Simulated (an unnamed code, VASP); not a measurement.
# C213N2 (N-V-N) in two plane-wave programs

Wanted: the spread between two codes on one cell, functional and k mesh. The cell is taken from a series of runs on this material, whose earlier steps may have relaxed, scaled, displaced or heated it; both programs get it as it stands.

Calculated with the unnamed code; plane waves, with VASP 6.6.1 beside it; PBE.

**1. Set-up**

The cell holds 215 atoms: 213 C and 2 N. Its edges and angles: a = 10.715 Å, b = 10.715 Å, c = 10.715 Å, α = 90.0°, β = 90.0°, γ = 90.0°. It derives from C (C (Fd-3m)). Nearest the centre at fractional (0.417, 0.417, 0.417): N214 at 1.65 Å, N215 at 1.65 Å, C106 at 1.72 Å, C105 at 1.72 Å, C103 at 2.50 Å, C109 at 2.50 Å, C31 at 2.51 Å, C40 at 2.51 Å.

**2. The unnamed code: single point, PBE**

The unnamed code runs on its default PAW (the set named soft_2) files.

A single point takes one fixed geometry, so differences don't come from the geometry; what else differs is listed under the comparison.

File input.yaml:

```yaml
crystal:
  lattice:
    - [10.71468701, 0.0, 0.0]
    - [0.0, 10.71468701, 0.0]
    - [0.0, 0.0, 10.71468701]
  atoms:
    - { symbol: C, position: [-3.724943e-05, -0.0001361207, 6.126392e-05] }
    - { symbol: C, position: [-0.00016239304, 0.16647051704, 0.16666862382] }
    - { symbol: C, position: [0.16650382882, -0.00044501926, 0.16660407029] }
    - { symbol: C, position: [0.166502589, 0.16640755226, -0.00024792393] }
    - { symbol: C, position: [0.08323076096, 0.08315085512, 0.08334800352] }
    - { symbol: C, position: [0.08321683819, 0.24970837041, 0.24990628866] }
    - { symbol: C, position: [0.24988068512, 0.08266524522, 0.24971648988] }
    - { symbol: C, position: [0.249879887, 0.2495192046, 0.08286243769] }
    - { symbol: C, position: [1.011986e-05, -9.998771e-05, 0.33338193457] }
    - { symbol: C, position: [0.00058061865, 0.16706343784, 0.49980233362] }
    - { symbol: C, position: [0.16677113005, 9.473445e-05, 0.49997153808] }
    - { symbol: C, position: [0.16639453215, 0.16591794588, 0.33293351976] }
    - { symbol: C, position: [0.08340066415, 0.08320219461, 0.41666451128] }
    - { symbol: C, position: [0.08494835542, 0.25065424372, 0.58269721904] }
    - { symbol: C, position: [0.25027723515, 0.08396712129, 0.58274086467] }
    - { symbol: C, position: [0.25188236705, 0.25063529131, 0.4137027282] }
    - { symbol: C, position: [0.00011903994, 0.00010716467, 0.66669062419] }
    - { symbol: C, position: [0.00011853078, 0.16666423476, 0.83324574738] }
    - { symbol: C, position: [0.16668233655, 6.635474e-05, 0.83328558443] }
    - { symbol: C, position: [0.16719465319, 0.16707547269, 0.66627661098] }
    - { symbol: C, position: [0.08351960663, 0.08351096717, 0.74984196466] }
    - { symbol: C, position: [0.0833564373, 0.2499042319, 0.91658499145] }
    - { symbol: C, position: [0.24991199295, 0.08330736733, 0.91652862077] }
    - { symbol: C, position: [0.25027750431, 0.25061222154, 0.74938321227] }
    - { symbol: C, position: [9.82882e-06, 0.33318501897, 9.818683e-05] }
    - { symbol: C, position: [0.00058218052, 0.49960434405, 0.16726148457] }
    - { symbol: C, position: [0.1663946031, 0.33273557145, 0.16611568146] }
    - { symbol: C, position: [0.16677279405, 0.49977416631, 0.00029270824] }
    - { symbol: C, position: [0.0834013418, 0.41646710975, 0.08340033877] }
    - { symbol: C, position: [0.08495078632, 0.58250032847, 0.25085068075] }
    - { symbol: C, position: [0.25188406647, 0.4135044528, 0.25083211316] }
    - { symbol: C, position: [0.2502799452, 0.58254338923, 0.0841645887] }
    - { symbol: C, position: [0.00020268686, 0.33323026049, 0.33342785725] }
    - { symbol: C, position: [0.00020481202, 0.4999249501, 0.50012014644] }
    - { symbol: C, position: [0.1694650037, 0.33510530155, 0.4982438881] }
    - { symbol: C, position: [0.16946680413, 0.49804804658, 0.33530103188] }
    - { symbol: C, position: [0.08404822072, 0.41657788506, 0.4167734408] }
    - { symbol: C, position: [0.08321979015, 0.58344617125, 0.58364121139] }
    - { symbol: C, position: [0.25188451619, 0.41964739531, 0.58271228298] }
    - { symbol: C, position: [0.25188624393, 0.58251692805, 0.41984215157] }
    - { symbol: C, position: [0.00058190105, 0.33355133033, 0.66628728319] }
    - { symbol: C, position: [1.20141e-05, 0.49997180546, 0.83345070265] }
    - { symbol: C, position: [0.16677180849, 0.33338188132, 0.83325578045] }
    - { symbol: C, position: [0.16639682843, 0.50041820229, 0.66743092023] }
    - { symbol: C, position: [0.08340262126, 0.41668866197, 0.75014740911] }
    - { symbol: C, position: [0.08335946914, 0.58325179027, 0.91696351632] }
    - { symbol: C, position: [0.25004983457, 0.41657762712, 0.91677438216] }
    - { symbol: C, position: [0.24988262932, 0.58363481522, 0.75068513452] }
    - { symbol: C, position: [0.00012178225, 0.66649229859, 0.00030455673] }
    - { symbol: C, position: [0.00012095364, 0.83304796725, 0.16686006701] }
    - { symbol: C, position: [0.1671979318, 0.66607957733, 0.16727222398] }
    - { symbol: C, position: [0.16668455882, 0.83308881015, 0.00026271865] }
    - { symbol: C, position: [0.08352292188, 0.74964435758, 0.08370742889] }
    - { symbol: C, position: [0.0833581365, 0.91638761002, 0.25010008542] }
    - { symbol: C, position: [0.25028035329, 0.74918685123, 0.25080828498] }
    - { symbol: C, position: [0.24991389987, 0.91633239302, 0.08350339567] }
    - { symbol: C, position: [0.00058334435, 0.66609055853, 0.33374687249] }
    - { symbol: C, position: [1.133456e-05, 0.83325379215, 0.50016823919] }
    - { symbol: C, position: [0.16639672269, 0.66723549683, 0.50061300898] }
    - { symbol: C, position: [0.16677316352, 0.83305895674, 0.33357755695] }
    - { symbol: C, position: [0.08340326191, 0.74995118934, 0.41688405911] }
    - { symbol: C, position: [0.08335753471, 0.91676619046, 0.58344902808] }
    - { symbol: C, position: [0.24988196134, 0.75048887747, 0.58383018878] }
[... 35 lines left out ...]
    - { symbol: C, position: [0.33440836289, 0.49884962333, 0.16760235026] }
    - { symbol: C, position: [0.49878838495, 0.33379390785, 0.16750029567] }
    - { symbol: C, position: [0.50006625922, 0.49994990593, 7.96472e-06] }
    - { symbol: C, position: [0.41671855418, 0.41649309359, 0.08346611899] }
    - { symbol: C, position: [0.4180321562, 0.58332055594, 0.25003111565] }
    - { symbol: C, position: [0.58152232519, 0.41745560054, 0.25105081066] }
    - { symbol: C, position: [0.5834040807, 0.58352171462, 0.08304778283] }
    - { symbol: "N", position: [0.32950833142, 0.3265151017, 0.32671208166] }
    - { symbol: "N", position: [0.3295082228, 0.5066393891, 0.5068334656] }
    - { symbol: C, position: [0.50717368447, 0.32307334398, 0.51027787454] }
    - { symbol: C, position: [0.50717313309, 0.51007811426, 0.32327174026] }
    - { symbol: C, position: [0.41393646713, 0.58351788595, 0.58371530035] }
    - { symbol: C, position: [0.58152444428, 0.41569870749, 0.58250422553] }
    - { symbol: C, position: [0.58152417184, 0.58230350924, 0.41589809693] }
    - { symbol: C, position: [0.33440857728, 0.33430597858, 0.66594475031] }
    - { symbol: C, position: [0.33331718142, 0.500005463, 0.8336371816] }
    - { symbol: C, position: [0.50006497536, 0.33320586126, 0.83354165306] }
    - { symbol: C, position: [0.49879015732, 0.49935983677, 0.66605014247] }
    - { symbol: C, position: [0.4167194659, 0.41666119004, 0.75008361429] }
    - { symbol: C, position: [0.41669153204, 0.58323877211, 0.91685638771] }
    - { symbol: C, position: [0.58327947375, 0.41657843128, 0.91677535992] }
    - { symbol: C, position: [0.58270517493, 0.58315105508, 0.74952283001] }
    - { symbol: C, position: [0.3334589004, 0.66641541017, 0.00032851628] }
    - { symbol: C, position: [0.33345865643, 0.83302297491, 0.16693715766] }
    - { symbol: C, position: [0.49993551837, 0.66834640733, 0.16500574055] }
    - { symbol: C, position: [0.50000257162, 0.83361213432, -0.00025828895] }
    - { symbol: C, position: [0.4168151372, 0.75058579641, 0.08276667773] }
    - { symbol: C, position: [0.41669092191, 0.91649572687, 0.250114602] }
    - { symbol: C, position: [0.58340452691, 0.75030450677, 0.2498314945] }
    - { symbol: C, position: [0.58343449048, 0.91672597346, 0.08337395616] }
    - { symbol: C, position: [0.33441000441, 0.66574885215, 0.33450192422] }
    - { symbol: C, position: [0.33331670609, 0.83344052363, 0.50020119051] }
    - { symbol: C, position: [0.49879045043, 0.66585277115, 0.49955784716] }
    - { symbol: C, position: [0.5000665633, 0.83334382546, 0.33340338578] }
    - { symbol: C, position: [0.41672030866, 0.74988617537, 0.41685793004] }
    - { symbol: C, position: [0.41669063146, 0.91665954645, 0.58343488835] }
    - { symbol: C, position: [0.58270567938, 0.7493255992, 0.58334790557] }
    - { symbol: C, position: [0.58328001467, 0.9165772042, 0.4167758513] }
    - { symbol: C, position: [0.33304759504, 0.66784310488, 0.66803835286] }
    - { symbol: C, position: [0.33330528252, 0.83348525607, 0.83368046635] }
    - { symbol: C, position: [0.49993093215, 0.66662643627, 0.83342579913] }
    - { symbol: C, position: [0.49993085597, 0.83322982463, 0.66682229424] }
    - { symbol: C, position: [0.41660436573, 0.75040627533, 0.75060144843] }
    - { symbol: C, position: [0.41671645125, 0.91657877557, 0.91677394967] }
    - { symbol: C, position: [0.5834353765, 0.74998115026, 0.91662827997] }
    - { symbol: C, position: [0.58343503185, 0.91643170028, 0.7501777383] }
    - { symbol: C, position: [0.66673398819, 1.94991e-06, 0.00019928256] }
    - { symbol: C, position: [0.66628898805, 0.16688832862, 0.16708696382] }
    - { symbol: C, position: [0.83329849942, 3.623633e-05, 0.1668250631] }
    - { symbol: C, position: [0.83329798082, 0.16662771894, 0.00023453639] }
    - { symbol: C, position: [0.74989110288, 0.08340516987, 0.08360304544] }
    - { symbol: C, position: [0.74921982075, 0.25039608321, 0.25059558293] }
    - { symbol: C, position: [0.91654981081, 0.08334748102, 0.25012276818] }
    - { symbol: C, position: [0.91654957872, 0.2499251441, 0.08354634991] }
    - { symbol: C, position: [0.66650686608, 0.00011688934, 0.33354566753] }
    - { symbol: C, position: [0.66732403677, 0.16543435139, 0.50030429888] }
    - { symbol: C, position: [0.83367984988, -0.00024394747, 0.50009416724] }
    - { symbol: C, position: [0.83314851906, 0.16677612304, 0.33354351619] }
    - { symbol: C, position: [0.75027798123, 0.0829214233, 0.41683297973] }
    - { symbol: C, position: [0.74994548364, 0.24991300609, 0.583441825] }
    - { symbol: C, position: [0.91701394414, 0.08350996309, 0.58338800511] }
    - { symbol: C, position: [0.9167157578, 0.25012363195, 0.41676526787] }
    - { symbol: C, position: [0.66682276546, -0.00037987255, 0.66690876195] }
    - { symbol: C, position: [0.66682189447, 0.16644653155, 0.83373399411] }
    - { symbol: C, position: [0.83339698885, -8.228013e-05, 0.83343769884] }
    - { symbol: C, position: [0.83355837871, 0.16662356322, 0.6667312621] }
    - { symbol: C, position: [0.75011192599, 0.0832624757, 0.75009264117] }
    - { symbol: C, position: [0.75003212077, 0.24986462835, 0.91694855016] }
    - { symbol: C, position: [0.91668328069, 0.08329296795, 0.91672996724] }
    - { symbol: C, position: [0.91701405634, 0.24996709314, 0.74984262501] }
    - { symbol: C, position: [0.66650687349, 0.33334743397, 0.0003151125] }
    - { symbol: C, position: [0.66732484201, 0.5001050604, 0.16563254619] }
    - { symbol: C, position: [0.83314880943, 0.33334477646, 0.16697523318] }
    - { symbol: C, position: [0.83368076434, 0.49989610769, -4.570941e-05] }
    - { symbol: C, position: [0.75027835357, 0.41663440071, 0.08312046335] }
    - { symbol: C, position: [0.7499465089, 0.58324261657, 0.25011087092] }
    - { symbol: C, position: [0.91671625818, 0.41656708422, 0.2503220144] }
    - { symbol: C, position: [0.91701604364, 0.58318971728, 0.08370788451] }
    - { symbol: C, position: [0.66522222613, 0.33394587486, 0.33414554153] }
    - { symbol: C, position: [0.66522374644, 0.49920890107, 0.49940770153] }
    - { symbol: C, position: [0.8331407412, 0.33333300129, 0.50002092766] }
    - { symbol: C, position: [0.83314128998, 0.49982264497, 0.33353070813] }
    - { symbol: C, position: [0.74916451527, 0.41657752026, 0.41677676945] }
    - { symbol: C, position: [0.74922269907, 0.58276007013, 0.58295779853] }
    - { symbol: C, position: [0.91671749494, 0.416589047, 0.58322794456] }
    - { symbol: C, position: [0.91671791102, 0.58303122919, 0.41678518104] }
    - { symbol: C, position: [0.66732449546, 0.33305097741, 0.66791917077] }
    - { symbol: C, position: [0.66650783311, 0.49981019756, 0.83323604726] }
    - { symbol: C, position: [0.83367971629, 0.3332617351, 0.83359649927] }
    - { symbol: C, position: [0.83315088129, 0.49981212112, 0.66657616277] }
    - { symbol: C, position: [0.75027912958, 0.41652293261, 0.75043131416] }
    - { symbol: C, position: [0.75003403272, 0.58329336066, 0.91660319781] }
    - { symbol: C, position: [0.91690438984, 0.4165787335, 0.91677485404] }
    - { symbol: C, position: [0.91655269613, 0.58323155056, 0.75000442782] }
    - { symbol: C, position: [0.66682359678, 0.66671093107, -0.00018250906] }
    - { symbol: C, position: [0.66682317561, 0.83353606756, 0.16664372504] }
    - { symbol: C, position: [0.83356040634, 0.66653270085, 0.16682049756] }
    - { symbol: C, position: [0.8333979674, 0.83323913763, 0.00011532878] }
    - { symbol: C, position: [0.75011304531, 0.74989424532, 0.08345968516] }
    - { symbol: C, position: [0.75003291243, 0.91675019563, 0.25006148547] }
    - { symbol: C, position: [0.91701615942, 0.7496448115, 0.25016289073] }
    - { symbol: C, position: [0.91668429045, 0.9165318049, 0.08348975483] }
    - { symbol: C, position: [0.6673256803, 0.66772023199, 0.33324831862] }
    - { symbol: C, position: [0.666508482, 0.83303812868, 0.50000732489] }
    - { symbol: C, position: [0.83315112728, 0.6663790182, 0.50000856553] }
    - { symbol: C, position: [0.83368080119, 0.83339852745, 0.33345805363] }
    - { symbol: C, position: [0.75027992083, 0.75023307271, 0.41671964377] }
    - { symbol: C, position: [0.75003376926, 0.91640519254, 0.58349099088] }
    - { symbol: C, position: [0.91655241978, 0.74980728878, 0.58342832222] }
    - { symbol: C, position: [0.91690447768, 0.91657694465, 0.41677540444] }
    - { symbol: C, position: [0.66629179679, 0.66626861418, 0.66646590232] }
    - { symbol: C, position: [0.66673533047, 0.83315625961, 0.83335344156] }
    - { symbol: C, position: [0.83330089526, 0.66652974401, 0.8333176107] }
    - { symbol: C, position: [0.83330030175, 0.83311981901, 0.66672771684] }
    - { symbol: C, position: [0.74989380123, 0.74975235501, 0.74995008284] }
    - { symbol: C, position: [0.75006784801, 0.91657887135, 0.9167766294] }
    - { symbol: C, position: [0.91668572201, 0.74986361355, 0.91682181171] }
    - { symbol: C, position: [0.91668453253, 0.91662391176, 0.75006219238] }
  host:
    repeats: [3, 3, 3]
    atoms:
      - { symbol: C, position: [0.0, 0.0, 0.0] }
      - { symbol: C, position: [0.0, 0.5, 0.5] }
      # ... 6 more atoms of the perfect host
basis:
  ecutwfc: 420
  xc_grid: 2
hamiltonian:
  xc: pbe
kpoints:
  mp_grid: { grid: [1, 1, 1] }
magnetization:
  spin_polarized: true
  initial_magnetization: 0
  spin_locking: { lock_magnetization: hard }
scf:
  occupations: { method: fermi_dirac, width: 0.01 }
  max_iter: 100
  n_extra_bands: 16
  lower_state_search: "off"
output:
  forces: true
checkpoint:
  read: "../exc.ground.q0.run"
  write: "../exc0_q0.ground.l1.4.run"
  compress: false
  write_wavefunctions: false
  write_every: 100000
```

Command:

```sh
$ dft run input.yaml --threads 12 --pin off --max-ram 56524MiB --backend cuda --events-out ev --progress --plain --runs-dir out
```

Output:

```text
Warning: the atoms were moved onto the symmetric positions of the space group found under crystal.symmetry.tolerance 1.0e-5 (fractional; no operation is sought that the atoms, as they stand in a round [...]
Warning: checkpoint.read: the run can stay near the saved state's solution: 215 site(s) moved relative to the saved geometry (max |Δs| = 1.010e-2 fractional); the SCF starts from the saved state under [...]
[...]
SCF 1 converged in 7 iterations: F = -54182.495687 eV  dr2 = 8.03e-8
[...]
SCF converged after 7 iterations
[...]
```

The job ended after 2.4 s (1 × NVIDIA GB200 with 12 threads of Arm Neoverse V2, shared host; peak memory 1.3 GiB).

(Continued in part 2 of 2.)

[Lines on the potential files, build, host, timing and source positions are cut from VASP's logs without a mark.]

[Logs are printed without paths, hosts, clocks, repeated set-up lines and the standing remarks that a program may print on its own settings, such as how far it seeks lower states.]

[Hosts, paths, dates, database ids (printed as entryN), source tags and the programs' standing remarks are cut or masked in the printed files.]

[VASP runs that did not converge can be left out without a line of their own.]
